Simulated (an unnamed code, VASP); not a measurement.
# Cross-check of SnS (honeycomb SnS bilayer, AA') between VASP and the unnamed code

One calculation is typed for both programs; each brings its own data sets and cutoff. How far apart do they land?

Method: plane waves, with VASP 6.6.1 beside it; single point at PBEsol with D3(BJ), in the unnamed code.

### 1. Set-up

The cell holds 4 atoms: 2 S and 2 Sn. Cell: a = 3.622 Å, b = 3.622 Å, c = 23.920 Å, α = 90.0°, β = 90.0°, γ = 120.0°. Vacuum lies along c.

### 2. The unnamed code: single point, PBEsol with D3(BJ)

The unnamed code runs on its default PAW (the set named soft_2) files.

A single point gives forces, pressure and levels at one fixed geometry, so differences don't come from the geometry; what else differs is listed under the comparison.

The input, input.yaml:

```yaml
crystal:
  lattice:
    - [3.6216703166, 0.0, 0.0]
    - [-1.8108351583, 3.1364584983, 0.0]
    - [0.0, 0.0, 23.92]
  atoms:
    - { symbol: S, position: [0.6666666667, 0.3333333333, 0.362315521] }
    - { symbol: S, position: [0.3333333333, 0.6666666667, 0.5750120978] }
    - { symbol: Sn, position: [0.3333333333, 0.6666666667, 0.4248299032] }
    - { symbol: Sn, position: [0.6666666667, 0.3333333333, 0.6378424778] }
hamiltonian:
  xc: pbesol
  pseudopotentials: { kind: paw }
  dispersion: d3bj
kpoints:
  mp_grid: { grid: [12, 12, 1] }
scf:
  occupations: { method: fermi_dirac, width: 0.05 }
  n_extra_bands: 5
efield:
  axis: 3
  dipole_correction: true
  ramp_width: 0.04
output:
  forces: true
  eigenvalues: true
```

Run with:

```bash
$ dft run input.yaml --threads 2 --pin off --max-ram 4608MiB --backend cpu --events-out ev --progress --plain --runs-dir out
```

Numbers of over 12 decimals in the logs are rounded to 6 here.

The program printed:

```text
scf.n_extra_bands = 5 over 20 filled bands (N_el = 40.0): the run solves 25 bands
Engine: dft, aarch64-unknown-linux-gnu
Pseudopotentials: kind: paw
Pseudopotential: S, paw, valence charge 6, recommended cutoff 420 eV (normal), S.paw
Pseudopotential: Sn, paw, valence charge 14, recommended cutoff 420 eV (normal), Sn.paw
Functional definition: PBEsol
  exchange = pbesol_x
  correlation = pbesol_c
Crystal: 4 atoms, lattice volume = 271.713 Å³
Basis set: ecut = 420 eV, 5239 PW (Γ), exchange–correlation on 50×50×320 points (8 copies of the dense FFT grid, shifted against one another)
Bands: 25, of which v1, the nominal top of the filled ones, is band 20 counted from 1 (19 counted from 0)
Symmetry: 6 space group operations
Space group: P3m1 (ITA 156), of the structure as read, at distance tolerance 6.5e-5 Å
k-points: 19 of 144 (time reversal used)
Non-local potential: S, projectors of the file, l = 0: 2, l = 1: 2, l = 2: 2
Non-local potential: Sn, projectors of the file, l = 0: 2, l = 1: 2, l = 2: 2, l = 3: 2
PAW form: soft (Blöchl's): semilocal exchange-correlation on the pseudo side does not see the compensation charge
PAW frozen core: S, regenerated for the run's functional, and the local potential with it (the file was generated under x = pbe(κ = 0.804, μ = 0.219515), c = pbe(β = 0.066725))
PAW frozen core: Sn, regenerated for the run's functional, and the local potential with it (the file was generated under x = pbe(κ = 0.804, μ = 0.219515), c = pbe(β = 0.066725))
PAW one-centre angular grid: S, 110 points (default); XC on 64 Gauss nodes
PAW one-centre angular grid: Sn, 590 points (default); XC on 64 Gauss nodes
Initial density: superposition of atomic densities (neutral atoms: chi_scale 0, normalization atom), corrected by the library's trained network
Initial wavefunctions: pseudopotential atomic-orbital guess
Functional: x = pbesol(κ = 0.804, μ = 0.123457), c = pbesol(β = 0.046)
SCF iter   1: F=—  HF=-13671.311776 eV  |F-HF|=—  |Δ(HF+E_count)|=         —  Δρ=3.95e-3  dr2=1.35e-1  ethr=1.77e-3  p=0.133 e·Å  D=8.89e-2 V/Å  ΔV_dip=-2.13 eV  dr2_dipole=2.24e-2  V_vac-E_F(+/−)=3.71/5.84 eV  ⟨swp⟩=9.4  Hψ=2909  notcnv=0
efield: sawtooth ramp at fractional position 0.9801 (placed from the atoms, in the widest stretch of the axis that holds none; the zero of the levels goes with the place), width 0.0400; the density the first Hamiltonian is built on has a dipole p = 0.133 e·Å; the dipole correction subtracts the counter field D = 8.89e-2 V/Å, which shifts the + side's vacuum level by -2.13 eV against the − side's; the planar-averaged density in the ramp window peaks in size at 8.3e-6 e/Å³
preconditioner: auto → none  [insulator: Δε(μ)=1.278 eV  Ē_g=16.329 eV  σ=0.050 eV  W_gap=1.00  n_scr=14 (ndim 8)  ℏωp=14.2 eV  f_vac=0.566  D(μ)=0.00/eV (n_scr^D=0)  ε∞_Penn≈1.8]
SCF iter   2: F=—  HF=-13671.403480 eV  |F-HF|=—  |Δ(HF+E_count)|=   9.17e-2  Δρ=5.73e-3  dr2=7.16e-1  ethr=3.39e-4  p=0.004 e·Å  D=2.56e-3 V/Å  ΔV_dip=-0.06 eV  dr2_dipole=2.94e-1  V_vac-E_F(+/−)=4.94/5.01 eV  ⟨swp⟩=3.8  Hψ=1119  notcnv=0  defer=7  recentre
SCF iter   3: F=—  HF=-13671.287828 eV  |F-HF|=—  |Δ(HF+E_count)|=   1.16e-1  Δρ=1.99e-3  dr2=3.13e-2  ethr=3.39e-4  p=0.129 e·Å  D=8.56e-2 V/Å  ΔV_dip=-2.05 eV  dr2_dipole=7.83e-3  V_vac-E_F(+/−)=3.84/5.89 eV  ⟨swp⟩=4.5  Hψ=1458  notcnv=0  defer=9
SCF iter   4: F=—  HF=-13671.282597 eV  |F-HF|=—  |Δ(HF+E_count)|=   5.23e-3  Δρ=5.29e-4  dr2=9.98e-4  ethr=7.82e-5  p=0.113 e·Å  D=7.50e-2 V/Å  ΔV_dip=-1.79 eV  dr2_dipole=1.61e-6  V_vac-E_F(+/−)=4.02/5.81 eV  ⟨swp⟩=2.1  Hψ=654  notcnv=0  defer=9
SCF iter   5: F=—  HF=-13671.283025 eV  |F-HF|=—  |Δ(HF+E_count)|=   4.27e-4  Δρ=3.56e-4  dr2=1.45e-3  ethr=2.50e-6  p=0.113 e·Å  D=7.49e-2 V/Å  ΔV_dip=-1.79 eV  dr2_dipole=2.78e-5  V_vac-E_F(+/−)=4.06/5.85 eV  ⟨swp⟩=2.9  Hψ=842  notcnv=0  defer=9
SCF iter   6: F=—  HF=-13671.282998 eV  |F-HF|=—  |Δ(HF+E_count)|=   2.72e-5  Δρ=1.85e-4  dr2=8.42e-5  ethr=2.50e-6  p=0.111 e·Å  D=7.39e-2 V/Å  ΔV_dip=-1.77 eV  dr2_dipole=2.48e-7  V_vac-E_F(+/−)=4.06/5.83 eV  ⟨swp⟩=2.0  Hψ=542  notcnv=0  defer=9
SCF iter   7: F=—  HF=-13671.283249 eV  |F-HF|=—  |Δ(HF+E_count)|=   2.51e-4  Δρ=3.37e-5  dr2=3.05e-6  ethr=2.10e-7  p=0.110 e·Å  D=7.30e-2 V/Å  ΔV_dip=-1.75 eV  dr2_dipole=1.48e-7  V_vac-E_F(+/−)=4.08/5.83 eV  ⟨swp⟩=2.2  Hψ=649  notcnv=0  defer=9
SCF iter   8: F=—  HF=-13671.283259 eV  |F-HF|=—  |Δ(HF+E_count)|=   1.01e-5  Δρ=9.18e-6  dr2=2.44e-7  ethr=7.62e-9  p=0.109 e·Å  D=7.29e-2 V/Å  ΔV_dip=-1.74 eV  dr2_dipole=2.79e-8  V_vac-E_F(+/−)=4.08/5.83 eV  ⟨swp⟩=2.4  Hψ=717  notcnv=0  defer=9
SCF iter   9: F=-13671.283259 eV  HF=-13671.283259 eV  |F-HF|=1.70e-8  |Δ(HF+E_count)|=   2.70e-7  Δρ=2.90e-6  dr2=2.55e-8  ethr=2.50e-10  p=0.109 e·Å  D=7.29e-2 V/Å  ΔV_dip=-1.74 eV  dr2_dipole=1.02e-9  V_vac-E_F(+/−)=4.08/5.83 eV  ⟨swp⟩=10.1  Hψ=2387  notcnv=0
SCF 1 converged in 9 iterations: F = -13671.283259 eV  dr2 = 2.55e-8
  greatest PAW one-centre occupation: 0.992 electrons in one spin orbital (limit 2), on the Sn atom at site 3 (counted from 0), in its partial waves of l = 2
SCF converged after 9 iterations
Free energy (F): -13671.283259 eV
Harris-Foulkes:  -13671.283259 eV  (|F-HF|=1.70e-8)
Internal energy: -13671.283258 eV  (E = F + TS)
E sigma→0 (E₀):  -13671.283259 eV
Entropy (-TS):   -0.000001 eV (-0.000 meV/atom)
Fermi energy:    -0.211271 eV
Dipole field:    D = 0.072911 V/Å  (p = 0.109481 e·Å, saw-weighted, corrected)
Work function:   Φ+ = 4.0837 eV   Φ− = 5.8277 eV
Levels:          The Fermi level and band energies are counted from a zero that moves with the ramp; work functions are not
--- Per-component energies (eV) ---
  E_band       = -548.435627
  E_kinetic    = 585.287807
  E_local      = -21771.736673  (includes V_loc(G=0)·N_el)
  E_nonlocal   = -3.158692
  E_hartree    = 10862.372065
  E_xc         = -950.138508
  E_vxc        = -367.329971  (∫ρ·V_xc dr)
  E_paw        = -9296.128536  (= ΣΔE_a)
  E_vpaw       = -715.378149  (= ΣTr[D̂ρ^β])
  E_aug_tail   = 0.000002  (compensation charges beyond the density's cutoff)
  E_efield     = 0.003991  (sawtooth field / dipole correction)
  E_vefield    = -0.860925  (∫n·V_field dr)
  E_ewald      = 6902.299412
  E_disp       = -0.777705  (pairwise vdW)
  E_core_change = 0.693578  (= ΣΔE_core)
  E_smearing   = -0.000001  (= −TS)
  E_closure    = 0.000000  (closes the sum)
  Σ components = -13671.283259   (vs F -13671.283259, Δ=0.00e0)
--- Forces (eV/Å), atoms counted from 1 ---
  atom   1  S     -0.00000000     0.00000000     0.06963036
  atom   2  S      0.00000000    -0.00000000     0.09805973
  atom   3  Sn     0.00000000    -0.00000000    -0.08689805
  atom   4  Sn     0.00000000     0.00000000    -0.08074722
  max |Σ_I F_I| component: 4.48e-5 eV/Å
--- Band table (eV; the first three rows and the last of 19) ---
  k-point 0: bands = [... 16 lower, -2.0698, -1.2904, -1.2904, -1.1664, 1.3145, 2.4090, 3.6211, 4.1195, ... 1 higher]
  k-point 1: bands = [... 16 lower, -2.1672, -1.7884, -1.3885, -1.0718, 1.6636, 2.7299, 3.6486, 3.8031, ... 1 higher]
  k-point 2: bands = [... 16 lower, -2.4144, -2.3540, -1.6373, -0.9597, 1.9575, 2.7881, 3.0867, 3.9958, ... 1 higher]
  k-point 18: bands = [... 16 lower, -4.0592, -3.1462, -2.1915, -1.3347, 0.3540, 1.2780, 2.2734, 2.9239, ... 1 higher]
```

The job ended after 7.8 s (2 threads of Arm Neoverse V1, shared host; peak memory 0.48 GiB; 15 s of CPU time).

### 3. VASP: single point, PBEsol with D3(BJ)

The same cell, functional, mesh and smearing now go to VASP, with its own data sets and cutoff.

Lines of VASP's logs that name or quote its potential files are left out.

The input, INCAR:

```
SYSTEM = SnS
PREC = Normal
ENCUT = 340
EDIFF = 1E-06
NELM = 120
ISMEAR = -1
SIGMA = 0.05
LREAL = .FALSE.
ALGO = Fast
GGA = PS
IVDW = 12
NBANDS = 24
LORBIT = 11
LWAVE = .FALSE.
LCHARG = .TRUE.
IDIPOL = 3
LDIPOL = .TRUE.
DIPOL = 0.5 0.5 0.5
LVHAR = .TRUE.
LVACPOTAV = .TRUE.
LELF = .TRUE.
NEDOS = 1500
```

The input, POSCAR:

```
SnS
1.0
    3.6216703166      0.0000000000      0.0000000000
   -1.8108351583      3.1364584983      0.0000000000
    0.0000000000      0.0000000000     23.9200000000
S Sn
2 2
Direct
    0.6666666667      0.3333333333      0.3623155210
    0.3333333333      0.6666666667      0.5750120978
    0.3333333333      0.6666666667      0.4248299032
    0.6666666667      0.3333333333      0.6378424778
```

The input, KPOINTS:

```
Automatic mesh
0
Gamma
12 12 1
0 0 0
```

Potentials, in the order of the species: S and Sn (PBE family, release 64).

Run with:

```bash
$ mpirun -np 2 vasp_std
```

The program printed:

```text
[banner, memory and clock lines left out]
running    2 mpi-ranks, on    1 nodes
 distrk:  each k-point on    2 cores,    1 groups
 distr:  one band on    1 cores,    2 groups

 POSCAR found type information on POSCAR S Sn
 POSCAR found :  2 types and       4 ions
|                                                                             |
|               ----> ADVICE to this user running VASP <----                  |
|                                                                             |
|     You enforced a specific xc type in the INCAR file but a different       |
|     [... a line on the potential file left out ...]
|     I HOPE YOU KNOW WHAT YOU ARE DOING!                                     |
|                                                                             |

 LDA part: xc-table for (Slater+PW92), standard interpolation
 POSCAR, INCAR and KPOINTS ok, starting setup
 FFT: planning ... GRIDC
 FFT: planning ... GRID_SOFT
 FFT: planning ... GRID
 WAVECAR not read
 entering main loop
       N       E                     dE             d eps       ncg     rms          rms(c)
DAV:   1     0.973225654229E+02    0.97323E+02   -0.50204E+03   912   0.429E+02
DAV:   2    -0.597753833377E+01   -0.10330E+03   -0.97879E+02  1296   0.104E+02
DAV:   3    -0.187657144268E+02   -0.12788E+02   -0.12602E+02  1168   0.398E+01
DAV:   4    -0.190993720991E+02   -0.33366E+00   -0.33343E+00  1184   0.795E+00
DAV:   5    -0.191078320386E+02   -0.84599E-02   -0.84597E-02  1296   0.126E+00    0.860E+00
RMM:   6    -0.184781319544E+02    0.62970E+00   -0.63486E-01  1123   0.240E+00    0.603E+00
RMM:   7    -0.184086219009E+02    0.69510E-01   -0.15439E-01  1021   0.136E+00    0.179E+00
RMM:   8    -0.183957569031E+02    0.12865E-01   -0.42114E-02  1239   0.852E-01    0.263E-01
RMM:   9    -0.183936239414E+02    0.21330E-02   -0.60218E-03  1197   0.383E-01    0.964E-02
RMM:  10    -0.183937645504E+02   -0.14061E-03   -0.15465E-03  1283   0.194E-01    0.981E-02
RMM:  11    -0.183937999764E+02   -0.35426E-04   -0.29547E-04  1331   0.821E-02    0.855E-02
RMM:  12    -0.183938616077E+02   -0.61631E-04   -0.15404E-04  1206   0.449E-02    0.175E-01
RMM:  13    -0.183938477453E+02    0.13862E-04   -0.32733E-05  1230   0.235E-02    0.644E-02
RMM:  14    -0.183938685923E+02   -0.20847E-04   -0.91917E-06  1246   0.130E-02    0.787E-03
RMM:  15    -0.183939438703E+02   -0.75278E-04   -0.25742E-05  1272   0.162E-02    0.867E-02
RMM:  16    -0.183939555399E+02   -0.11670E-04   -0.32116E-06  1145   0.598E-03    0.429E-02
RMM:  17    -0.183939706380E+02   -0.15098E-04   -0.41680E-06  1226   0.699E-03    0.160E-02
RMM:  18    -0.183939773099E+02   -0.66719E-05   -0.42910E-07  1059   0.246E-03    0.955E-03
RMM:  19    -0.183939895827E+02   -0.12273E-04   -0.65897E-07  1101   0.250E-03    0.154E-03
RMM:  20    -0.183939928870E+02   -0.33043E-05   -0.14648E-07   963   0.999E-04    0.729E-04
RMM:  21    -0.183939972271E+02   -0.43401E-05   -0.12695E-07  1000   0.109E-03    0.168E-03
RMM:  22    -0.183939990114E+02   -0.17843E-05   -0.20590E-08   814   0.617E-04    0.869E-04
RMM:  23    -0.183940002594E+02   -0.12480E-05   -0.14622E-08   813   0.640E-04    0.586E-04
RMM:  24    -0.183940010065E+02   -0.74708E-06   -0.15850E-08   804   0.574E-04
|                                                                             |
|           W    W    AA    RRRRR   N    N  II  N    N   GGGG   !!!           |
|           W    W   A  A   R    R  NN   N  II  NN   N  G    G  !!!           |
|           W    W  A    A  R    R  N N  N  II  N N  N  G       !!!           |
|           W WW W  AAAAAA  RRRRR   N  N N  II  N  N N  G  GGG   !            |
|           WW  WW  A    A  R   R   N   NN  II  N   NN  G    G                |
|           W    W  A    A  R    R  N    N  II  N    N   GGGG   !!!           |
|                                                                             |
|     Did not find any points to average over, which means that no vacuum     |
|     field-free region was found. Please increase the size of  your cell     |
|     in the dimension of the dipole correction to obtain accurate            |
|     workfunction values.                                                    |
|                                                                             |

   1 F= -.19171582E+02 E0= -.19171582E+02  d E =-.988210E-06
```

OUTCAR, selected parts (step 3):

```text
ion  position               nearest neighbor table
   1  0.667  0.333  0.362-   3 2.57   3 2.57   3 2.57
   2  0.333  0.667  0.575-   4 2.58   4 2.58   4 2.58
   3  0.333  0.667  0.425-   1 2.57   1 2.57   1 2.57
   4  0.667  0.333  0.638-   2 2.58   2 2.58   2 2.58

  LATTYP: Found a hexagonal cell.
 ALAT       =     3.6216703166
 C/A-ratio  =     6.6046873152

 Subroutine GETGRP returns: Found  6 space group operations
 (whereof  6 operations were pure point group operations)

The static configuration has the point symmetry C_3v.

 Found     19 irreducible k-points:

   k-points           NKPTS =     19   k-points in BZ     NKDIM =     19   number of bands    NBANDS=     24

   dimension x,y,z NGX =    16 NGY =   16 NGZ =  108
   dimension x,y,z NGXF=    32 NGYF=   32 NGZF=  216

   ENCUT  =  340.0 eV  24.99 Ry    5.00 a.u.   5.45  5.45 35.96*2*pi/ulx,y,z

   NELECT =      20.0000    total number of electrons

 k-points in reciprocal lattice and weights: Automatic mesh
   0.00000000  0.00000000  0.00000000       0.007
   0.08333333  0.00000000  0.00000000       0.042
   0.16666667  0.00000000  0.00000000       0.042
   0.25000000  0.00000000  0.00000000       0.042
   0.33333333  0.00000000  0.00000000       0.042
   0.41666667  0.00000000  0.00000000       0.042
   0.50000000  0.00000000  0.00000000       0.021
   0.08333333  0.08333333  0.00000000       0.042
   0.16666667  0.08333333  0.00000000       0.083
[...]
0.33333333  0.25000000  0.00000000       0.083
   0.33333333  0.33333333  0.00000000       0.014

 dipolmoment           0.000000      0.000000     -0.105274 electrons x Angstroem

 average (electrostatic) potential at core
       1 -92.7532       2 -93.5178       3 -50.1423       4 -50.8603

 E-fermi :  -1.4749

 k-point     1 :       0.0000    0.0000    0.0000
  band No.  band energies     occupation
    ...
      6      -3.3596      2.00000
      7      -3.3596      2.00000
      8      -2.6085      2.00000
      9      -2.6085      2.00000
     10      -2.4386      2.00000
     11       0.0331      0.00000
     12       1.0991      0.00000
     13       2.3844      0.00000
     14       2.8776      0.00000
     15       2.8776      0.00000
    ...

 k-point     2 :       0.0833    0.0000    0.0000
  band No.  band energies     occupation
    ...
      6      -3.6705      2.00000
      7      -3.4572      2.00000
      8      -3.1071      2.00000
      9      -2.7068      2.00000
     10      -2.3449      2.00000
     11       0.3845      0.00000
     12       1.4216      0.00000
     13       2.4043      0.00000
     14       2.5636      0.00000
     15       2.9324      0.00000
    ...

 k-point     3 :       0.1667    0.0000    0.0000
  band No.  band energies     occupation
    ...
      6      -4.0400      2.00000
      7      -3.7048      2.00000
      8      -3.6090      2.00000
      9      -2.9559      2.00000
     10      -2.2295      2.00000
     11       0.6847      0.00000
     12       1.5010      0.00000
     13       1.8254      0.00000
     14       2.7152      0.00000
     15       2.9313      0.00000
    ...

 Edisp (eV)   -0.77758

  Total      -0.00837    -0.00837     0.05869     0.00000     0.00000     0.00000
  in kB      -0.04935    -0.04935     0.34608     0.00000     0.00000     0.00000
  external pressure =        0.08 kB  Pullay stress =        0.00 kB

  energy-cutoff  :      340.00
  volume of cell :      271.71
      direct lattice vectors                 reciprocal lattice vectors
     3.621670317  0.000000000  0.000000000     0.276115690  0.159415468  0.000000000
    -1.810835158  3.136458498  0.000000000     0.000000000  0.318830936  0.000000000
     0.000000000  0.000000000 23.920000000     0.000000000  0.000000000  0.041806020

 POSITION                                       TOTAL-FORCE (eV/Angst)
 -----------------------------------------------------------------------------------
      1.81084      1.04549      8.66659        -0.000000      0.000000     -0.014662
     -0.00000      2.09097     13.75429        -0.000000      0.000000      0.012321
     -0.00000      2.09097     10.16193         0.000000      0.000000     -0.001017
      1.81084      1.04549     15.25719         0.000000      0.000000      0.003359
 -----------------------------------------------------------------------------------
    total drift:                                0.000010      0.000018     -0.002530

  FREE ENERGIE OF THE ION-ELECTRON SYSTEM (eV)
  ---------------------------------------------------
  free  energy   TOTEN  =       -19.1715822053 eV

  energy  without entropy=      -19.1715812171  energy(sigma->0) =      -19.17158171

 vacuum level on the upper side and lower side of the slab         2.634         4.311

 total charge
# of ion       s       p       d       tot
------------------------------------------
    1        1.360   2.308   0.000   3.668
    2        1.364   2.301   0.000   3.666
    3        1.526   1.334   0.166   3.026
    4        1.527   1.332   0.163   3.022
--------------------------------------------------
tot          5.778   7.275   0.328  13.381

[... 3 further parts left out ...]
```

The data set Sn keeps the semicore shell frozen, which is cheaper and a little less accurate.

### 4. Differences

Known differences besides the potentials themselves: the data sets hold 40 valence electrons in the unnamed code (default PAW (the set named soft_2) files) and 20 in VASP; the cutoff is 420 eV in the unnamed code and 340 eV in VASP (PREC = Normal); the unnamed code makes its cores anew for this functional, VASP keeps those of its PBE data sets; VASP leaves aspherical gradient terms in its spheres out (LASPH is not set), the unnamed code keeps them. Total energies have different zeros and are not compared.

The two programs side by side:

| quantity | unnamed code | VASP | difference |
| --- | --- | --- | --- |
| gap on the k mesh (eV) | 1.216 | 1.220 | -0.004 |

At this near-relaxed geometry the largest component of a force difference is 86 meV/Å. A gap on the mesh is an upper bound, since the band edges may lie between its points.

### 5. Other set-ups

Further runs change the set-up of one program: the unnamed code's method, potentials or start, or VASP's data sets, cutoff or form of LDA. The table gives the unnamed code less VASP for each quantity, since a change that brings one quantity closer may part another.

| run | r.m.s. force difference (meV/Å) | gap on the k mesh (eV) |
| --- | --- | --- |
| as above | 49 | -0.0039 |
| cores kept as stored | 47 | -0.0032 |
| unnamed code's larger PAW set (cutoff 770 eV) | 50 | -0.0016 |
| norm-conserving potentials (cutoff 980 eV) | 42 | -0.0071 |

Wall times of the further runs, in the table's order: the unnamed code 7.7 s, the unnamed code 30 s and the unnamed code 38 s, on 2 threads of Arm Neoverse V1, shared host.

### 6. Results

| Quantity | Value |
| --- | --- |
| r.m.s. force difference (single point, PBEsol with D3(BJ)) | 49 meV/Å |

**Reading.** The r.m.s. force difference is 49 meV/Å (single point, PBEsol with D3(BJ)), beyond the 12 meV/Å picked in this series as the mark of a large difference. Single point, PBEsol with D3(BJ), the unnamed code's larger PAW set (cutoff 770 eV): the difference in gap on the k mesh goes from -0.0039 to -0.0016 eV. Single point, PBEsol with D3(BJ), norm-conserving potentials (cutoff 980 eV): the difference in gap on the k mesh goes from -0.0039 to -0.0071 eV. Such differences can come from data sets, numerical settings and the points named under the comparisons, not from the functional's error against experiment.

[Lines on the potential files, build, host, timing and source positions are cut from VASP's logs without a mark.]

[Logs are printed without paths, hosts, clocks, repeated set-up lines and the standing remarks that a program may print on its own settings, such as how far it seeks lower states.]

[Hosts, paths, dates, database ids (printed as entryN), source tags and the programs' standing remarks are cut or masked in the printed files.]
